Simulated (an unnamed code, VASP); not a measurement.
# Cross-check of NbZn2 (Zn-Nb-Zn stack, (100) layers) between VASP and the unnamed code, part 2 of 2

One calculation is typed for both programs; each brings its own data sets. How far apart do they land? Of the first pair: The structure shown is the end of the unnamed-code relaxation below.

VASP 6.6.1 and the unnamed code.

So far: Set-up; the unnamed code: relaxation, PBEsol.

## Step 3: VASP: single point, PBEsol, relaxed cell, pair 1

Level of this step: VASP Kohn-Sham DFT of a periodic cell, PBEsol, VASP PAW PBE potentials, recommended; plane waves and PAW (Zn, Nb_sv) (VASP).

The same cell, functional, mesh and smearing now go to VASP, with its own data sets.

Lines of VASP's logs that name or quote its potential files are left out.

The input, INCAR:

```
SYSTEM = NbZn2
PREC = Accurate
ENCUT = 520
EDIFF = 1E-7
ISMEAR = 1
SIGMA = 0.2
LREAL = .FALSE.
LASPH = .TRUE.
NELM = 60
ALGO = Normal
ISIF = 2
LWAVE = .FALSE.
LCHARG = .FALSE.
LDIPOL = .TRUE.
IDIPOL = 3
DIPOL = 0.5 0.5 0.236
GGA = PS
NBANDS = 26
```

The input, POSCAR:

```
NbZn2
1.0
    2.7175590021      0.0000000000      0.0000000000
    0.0000000000      2.7175590021      0.0000000000
    0.0000000000      0.0000000000     32.1154791709
Zn Nb
2 1
Direct
    0.0000000000      0.0000000000      0.1735466611
    0.0000000000      0.0000000000      0.2984294823
    0.5000000000      0.5000000000      0.2359880717
```

The input, KPOINTS:

```
regular mesh
0
G
  9 9 1
  0 0 0
```

PAW data sets: Zn and Nb_sv (PBE family, release 64).

Started as:

```sh
mpirun -np 1 vasp_std > vasp.out
```

Numbers of over 12 decimals in the logs are rounded to 6 here.

Log:

```text
[banner, memory and clock lines left out]
POSCAR found type information on POSCAR ZnNb
 POSCAR found :  2 types and       3 ions
|                                                                             |
|                                                                             |
|     You enforced a specific xc type in the INCAR file but a different       |
|     [... a line on the potential file left out ...]
|     I HOPE YOU KNOW WHAT YOU ARE DOING!                                     |
|                                                                             |

 LDA part: xc-table for (Slater+PW92), standard interpolation
 POSCAR, INCAR and KPOINTS ok, starting setup
 FFT: planning ... GRIDC
 FFT: planning ... GRID_SOFT
 FFT: planning ... GRID
 WAVECAR not read
 entering main loop
N       E                     dE             d eps       ncg     rms          rms(c)
DAV:   1     0.292028159159E+03    0.29203E+03   -0.17039E+04   844   0.124E+03
DAV:   2     0.141878008086E+02   -0.27784E+03   -0.26943E+03   886   0.344E+02
DAV:   3    -0.130469535132E+02   -0.27235E+02   -0.26458E+02  1242   0.109E+02
DAV:   4    -0.147288440619E+02   -0.16819E+01   -0.16549E+01  1164   0.215E+01
DAV:   5    -0.148136223631E+02   -0.84778E-01   -0.84653E-01  1184   0.406E+00    0.918E+00
DAV:   6    -0.133869283101E+02    0.14267E+01   -0.74129E+00   954   0.396E+01    0.528E+00
DAV:   7    -0.131736945241E+02    0.21323E+00   -0.23578E+00  1114   0.152E+01    0.155E+00
DAV:   8    -0.131157781412E+02    0.57916E-01   -0.60280E-01  1032   0.609E+00    0.870E-01
DAV:   9    -0.131131972376E+02    0.25809E-02   -0.63343E-02   978   0.183E+00    0.314E-01
DAV:  10    -0.131132857003E+02   -0.88463E-04   -0.56996E-03   952   0.534E-01    0.779E-02
DAV:  11    -0.131132946397E+02   -0.89394E-05   -0.19736E-03  1016   0.230E-01    0.450E-02
DAV:  12    -0.131135147698E+02   -0.22013E-03   -0.93533E-05   914   0.738E-02    0.290E-02
DAV:  13    -0.131138690308E+02   -0.35426E-03   -0.18563E-04   890   0.698E-02    0.149E-02
DAV:  14    -0.131139733936E+02   -0.10436E-03   -0.22474E-05   960   0.246E-02    0.885E-03
DAV:  15    -0.131141783693E+02   -0.20498E-03   -0.75015E-05   874   0.220E-02    0.392E-03
DAV:  16    -0.131142543581E+02   -0.75989E-04   -0.52573E-06   884   0.919E-03    0.344E-03
DAV:  17    -0.131142865037E+02   -0.32146E-04   -0.24749E-06   892   0.590E-03    0.130E-03
DAV:  18    -0.131143085137E+02   -0.22010E-04   -0.10670E-06   734   0.300E-03    0.507E-04
DAV:  19    -0.131143139217E+02   -0.54080E-05   -0.27850E-07   656   0.202E-03    0.359E-04
DAV:  20    -0.131143161612E+02   -0.22395E-05   -0.60333E-08   690   0.115E-03    0.152E-04
DAV:  21    -0.131143170640E+02   -0.90285E-06   -0.51281E-08   632   0.570E-04    0.144E-04
DAV:  22    -0.131143171072E+02   -0.43149E-07   -0.80266E-09   652   0.422E-04
   1 F= -.13114317E+02 E0= -.13114388E+02  d E =0.213941E-03
```

Parts of OUTCAR (step 3):

```text
 ion  position               nearest neighbor table
   1  0.000  0.000  0.174-   3 2.78   3 2.78   3 2.78   3 2.78
   2  0.000  0.000  0.298-   3 2.78   3 2.78   3 2.78   3 2.78
   3  0.500  0.500  0.236-   1 2.78   2 2.78   1 2.78   2 2.78   1 2.78   2 2.78   1 2.78   2 2.78

----------------------------------------------------------------------------------------

  volume of cell :     237.1769

  direct lattice vectors                    reciprocal lattice vectors
     2.717559002  0.000000000  0.000000000     0.367977291  0.000000000  0.000000000
     0.000000000  2.717559002  0.000000000     0.000000000  0.367977291  0.000000000
     0.000000000  0.000000000 32.115479171     0.000000000  0.000000000  0.031137633

 Following reciprocal coordinates:
            Coordinates               Weight
  0.000000  0.000000  0.000000      1.000000
  0.111111  0.000000  0.000000      4.000000
  0.222222  0.000000  0.000000      4.000000
  0.333333  0.000000  0.000000      4.000000
  0.444444  0.000000  0.000000      4.000000
  0.111111  0.111111  0.000000      4.000000
  0.222222  0.111111  0.000000      8.000000
  0.333333  0.111111  0.000000      8.000000
  0.444444  0.111111  0.000000      8.000000
  0.222222  0.222222  0.000000      4.000000
  0.333333  0.222222  0.000000      8.000000
  0.444444  0.222222  0.000000      8.000000
  0.333333  0.333333  0.000000      4.000000
  0.444444  0.333333  0.000000      8.000000
  0.444444  0.444444  0.000000      4.000000
   k-points           NKPTS =     15   k-points in BZ     NKDIM =     15   number of bands    NBANDS=     26
   number of dos      NEDOS =    301   number of ions     NIONS =      3
   total plane-waves  NPLWV =  96000
   dimension x,y,z NGX =    20 NGY =   20 NGZ =  240
   dimension x,y,z NGXF=    40 NGYF=   40 NGZF=  480
[...]
2     -33.2324      2.00000
      3     -32.8798      2.00000
      4     -32.2128      2.00000
      5      -9.6325      2.00000
      6      -9.6145      2.00000
      7      -9.5432      2.00000
      8      -9.4107      2.00000
      9      -9.2261      2.00000
     10      -9.2255      2.00000
     11      -9.1540      2.00000
     12      -9.1459      2.00000
     13      -9.1049      2.00000
     14      -9.0904      2.00000
     15      -7.3807      2.00000
     16      -7.0592      2.00000
     17      -3.7005      2.00000
     18      -3.1158      2.00000
     19      -2.5715      2.00340
     20      -0.7836     -0.00000
     21      -0.2115     -0.00000
     22       0.2812     -0.00000
     23       1.7722     -0.00000
     24       2.5476      0.00000
     25       3.7049      0.00000
     26       4.2525      0.00000

 k-point     9 :       0.4444    0.1111    0.0000
  band No.  band energies     occupation
      1     -56.6157      2.00000
      2     -33.5323      2.00000
      3     -32.8359      2.00000
      4     -32.1796      2.00000
      5      -9.6334      2.00000
      6      -9.6149      2.00000
      7      -9.5596      2.00000
      8      -9.4940      2.00000
      9      -9.2247      2.00000
     10      -9.2213      2.00000
     11      -9.1998      2.00000
     12      -9.1174      2.00000
     13      -9.0970      2.00000
     14      -9.0611      2.00000
     15      -6.3151      2.00000
     16      -5.6716      2.00000
     17      -3.7835      2.00000
     18      -3.2926      2.00000
     19      -3.2065      2.00000
     20      -1.2852     -0.00000
     21      -0.4955     -0.00000
     22       1.0232     -0.00000
     23       1.0979     -0.00000
     24       2.4695      0.00000
     25       4.7179      0.00000
     26       5.7786      0.00000

 k-point    10 :       0.2222    0.2222    0.0000
  band No.  band energies     occupation
      1     -56.6669      2.00000
      2     -32.8904      2.00000
      3     -32.7230      2.00000
      4     -32.6783      2.00000
      5      -9.4795      2.00000
      6      -9.4503      2.00000
      7      -9.4171      2.00000
      8      -9.3588      2.00000
      9      -9.3578      2.00000
     10      -9.2549      2.00000
     11      -9.2546      2.00000
     12      -9.2107      2.00000
     13      -9.1903      2.00000
     14      -9.1367      2.00000
     15      -7.9126      2.00000
     16      -7.3819      2.00000
     17      -3.5938      2.00000
     18      -2.4158      2.04306
     19      -2.0142      0.41253
     20      -1.6393     -0.00659
     21      -0.8018     -0.00000
     22      -0.0620     -0.00000
     23       2.4283      0.00000
     24       3.7372      0.00000
     25       4.1352      0.00000
     26       4.1924      0.00000

 k-point    11 :       0.3333    0.2222    0.0000
  band No.  band energies     occupation
      1     -56.6040      2.00000
      2     -33.1733      2.00000
      3     -32.8260      2.00000
      4     -32.6403      2.00000
      5      -9.5116      2.00000
      6      -9.4527      2.00000
      7      -9.3990      2.00000
      8      -9.3686      2.00000
      9      -9.3312      2.00000
     10      -9.3070      2.00000
     11      -9.2402      2.00000
     12      -9.2276      2.00000
     13      -9.1751      2.00000
     14      -9.1220      2.00000
     15      -6.7658      2.00000
     16      -6.6057      2.00000
     17      -3.4888      2.00000
     18      -2.7192      2.00008
     19      -1.8526     -0.07033
     20      -1.1048     -0.00000
     21      -0.4805     -0.00000
     22       0.7432     -0.00000
     23       2.7620      0.00000
     24       2.8519      0.00000
     25       4.1730      0.00000
     26       4.9516      0.00000

------------------------ aborting loop because EDIFF is reached ----------------------------------------

 vacuum level on the upper side and lower side of the slab       (xc-potential included)        -0.117        -0.117

  FORCE on cell =-STRESS in cart. coord.  units (eV):
  Direction    XX          YY          ZZ          XY          YZ          ZX
  --------------------------------------------------------------------------------------
  augment   100.59627   100.59627    98.71832     0.00000     0.00000    -0.00000
  -------------------------------------------------------------------------------------
  Total        0.0201692      0.0201692      0.0156906      0.0000000     -0.0000000      0.0000000
  in kB        0.1362472      0.1362472      0.1059932      0.0000000     -0.0000000      0.0000000
  external PRESSURE =       0.1261625 kB  Pullay stress =       0.0000000 kB

 VOLUME and BASIS-vectors are now :
 -----------------------------------------------------------------------------
  energy-cutoff  :      520.00
  volume of cell :      237.18
      direct lattice vectors                 reciprocal lattice vectors
     2.717559002  0.000000000  0.000000000     0.367977291  0.000000000  0.000000000
     0.000000000  2.717559002  0.000000000     0.000000000  0.367977291  0.000000000
     0.000000000  0.000000000 32.115479171     0.000000000  0.000000000  0.031137633

 POSITION                                       TOTAL-FORCE (eV/Angst)
 -----------------------------------------------------------------------------------
      0.00000      0.00000      5.57353         0.000000      0.000000     -0.007681
      0.00000      0.00000      9.58421         0.000000      0.000000      0.007681
      1.35878      1.35878      7.57887         0.000000      0.000000     -0.000000
 -----------------------------------------------------------------------------------
    total drift:                                0.000000      0.000000      0.000577

  FREE ENERGIE OF THE ION-ELECTRON SYSTEM (eV)
  ---------------------------------------------------
  free  energy   TOTEN  =       -13.1143171072 eV

  energy  without entropy=      -13.1145310478  energy(sigma->0) =      -13.11438842

 vacuum level on the upper side and lower side of the slab         2.021         2.020

[... 4 further parts left out ...]
```

The run ends at a pressure of 0.01 GPa, with forces up to 0.0077 eV/Å.

## Step 4: Comparison

Known differences besides the potentials themselves: the unnamed code cuts the interaction across the vacuum, VASP repeats the sheet with a dipole correction (LDIPOL); the cutoff is 420 eV in the unnamed code and 520 eV in VASP; the unnamed code makes its cores anew for this functional, VASP keeps those of its PBE data sets. Total energies have different zeros and are not compared.

The largest component of a force difference here is 8 meV/Å. Where the cell holds vacuum, a pressure given here is an average over it and none of the material.

## Step 5: unnamed code: relaxation, PBEsol

The two programs are compared at the cell with which this relaxation starts, whose forces are those of its first step.

The structure compared here is the start of the unnamed-code relaxation; VASP solves that cell, so the two are compared at the walk's first step.

This is the run of step 2 again, met here at its other cell.

## Step 6: VASP: single point, PBEsol, start cell, pair 2

The same cell, functional, mesh and smearing now go to VASP, with its own data sets.

The input, INCAR:

```
PREC = Accurate
ENCUT = 520
EDIFF = 1E-6
ISMEAR = 1
SIGMA = 0.2
LREAL = False
LASPH = True
NELM = 80
ALGO = Fast
ISIF = 2
LWAVE = False
LCHARG = True
LDIPOL = True
IDIPOL = 3
DIPOL = 0.5 0.5 0.236
GGA = PS
LELF = True
LVHAR = True
LVACPOTAV = True
NBANDS = 26
```

The input, POSCAR:

```
NbZn2
1.0
    2.7809310743      0.0000000000      0.0000000000
    0.0000000000      2.7809310743      0.0000000000
    0.0000000000      0.0000000000     32.1154791709
Zn Nb
2 1
Direct
    0.0000000000      0.0000000000      0.1762021425
    0.0000000000      0.0000000000      0.2957740009
    0.5000000000      0.5000000000      0.2359880717
```

The input, KPOINTS:

```
Automatic mesh
0
Gamma
  9 9 1
```

Started as:

```sh
mpirun -np 1 vasp_std > vasp.out
```

Log:

```text
[banner, memory and clock lines left out]
POSCAR found type information on POSCAR ZnNb
[...]
[... a notice as in an earlier step ...]

 LDA part: xc-table for (Slater+PW92), standard interpolation
 POSCAR, INCAR and KPOINTS ok, starting setup
[...]
entering main loop
N       E                     dE             d eps       ncg     rms          rms(c)
DAV:   1     0.288009961963E+03    0.28801E+03   -0.16872E+04   836   0.122E+03
DAV:   2     0.124543012096E+02   -0.27556E+03   -0.26921E+03   900   0.344E+02
DAV:   3    -0.134153596398E+02   -0.25870E+02   -0.25079E+02  1298   0.107E+02
DAV:   4    -0.146903386126E+02   -0.12750E+01   -0.12684E+01  1162   0.191E+01
[...]
RMM:  21    -0.130993042606E+02   -0.21254E-05   -0.76286E-06   857   0.117E-02    0.102E-03
RMM:  22    -0.130993056832E+02   -0.14226E-05   -0.50242E-06   834   0.984E-03    0.290E-04
RMM:  23    -0.130993062032E+02   -0.52007E-06   -0.31137E-06   780   0.863E-03
   1 F= -.13099306E+02 E0= -.13095442E+02  d E =-.115940E-01
[... lines that VASP prints between these steps are left out, but for these:]
|                                                                             |
|           W    W    AA    RRRRR   N    N  II  N    N   GGGG   !!!           |
|           W    W   A  A   R    R  NN   N  II  NN   N  G    G  !!!           |
|           W    W  A    A  R    R  N N  N  II  N N  N  G       !!!           |
|           W WW W  AAAAAA  RRRRR   N  N N  II  N  N N  G  GGG   !            |
|           WW  WW  A    A  R   R   N   NN  II  N   NN  G    G                |
|           W    W  A    A  R    R  N    N  II  N    N   GGGG   !!!           |
|                                                                             |
|     Did not find any points to average over, which means that no vacuum     |
|     field-free region was found. Please increase the size of  your cell     |
|     in the dimension of the dipole correction to obtain accurate            |
|     workfunction values.                                                    |
|                                                                             |
```

From OUTCAR (step 6):

```text
 POSITION                                       TOTAL-FORCE (eV/Angst)
 -----------------------------------------------------------------------------------
      0.00000      0.00000      5.65882         0.000000      0.000000     -0.070124
      0.00000      0.00000      9.49892         0.000000      0.000000      0.070124
      1.39047      1.39047      7.57887        -0.000000     -0.000000      0.000000
 -----------------------------------------------------------------------------------
    total drift:                                0.000000     -0.000000      0.000260

  FREE ENERGIE OF THE ION-ELECTRON SYSTEM (eV)
  ---------------------------------------------------
  free  energy   TOTEN  =       -13.0993062032 eV

  energy  without entropy=      -13.0877121831  energy(sigma->0) =      -13.09544153
```

The run ends at a pressure of -0.05 GPa, with forces up to 0.070 eV/Å.

## Step 7: Comparison

Forces (eV/Å; atoms numbered as in POSCAR):

| atom | unnamed code x, y, z | VASP x, y, z |
| --- | --- | --- |
| Zn1 | 0.000, 0.000, -0.062 | 0.000, 0.000, -0.070 |
| Zn2 | 0.000, 0.000, 0.062 | 0.000, 0.000, 0.070 |
| Nb3 | 0.000, 0.000, 0.000 | 0.000, 0.000, 0.000 |

The forces differ by 3.6 meV/Å r.m.s., which is 11.0 % of the r.m.s. force of 0.033 eV/Å (both taken over all components). Where the cell holds vacuum, a pressure given here is an average over it and none of the material.

## Step 8: Results

- r.m.s. force difference (single point, PBEsol, relaxed cell, pair 1): 3.6 meV/Å
- r.m.s. force difference (single point, PBEsol, start cell, pair 2): 3.6 meV/Å

**Reading.** The r.m.s. force difference is 3.6 meV/Å (single point, PBEsol, start cell, pair 2), within the 12 meV/Å picked in this series as the mark of a large difference. Such differences can come from data sets, numerical settings and the points named under the comparisons, not from the functional's error against experiment.

[Lines on the potential files, build, host, timing and source positions are cut from VASP's logs without a mark.]

[Logs are printed without paths, hosts, clocks, repeated set-up lines and the standing remarks that a program may print on its own settings, such as how far it seeks lower states.]

[Hosts, paths, dates, database ids (printed as entryN), source tags and the programs' standing remarks are cut or masked in the printed files.]

[VASP runs that did not converge can be left out without a line of their own.]
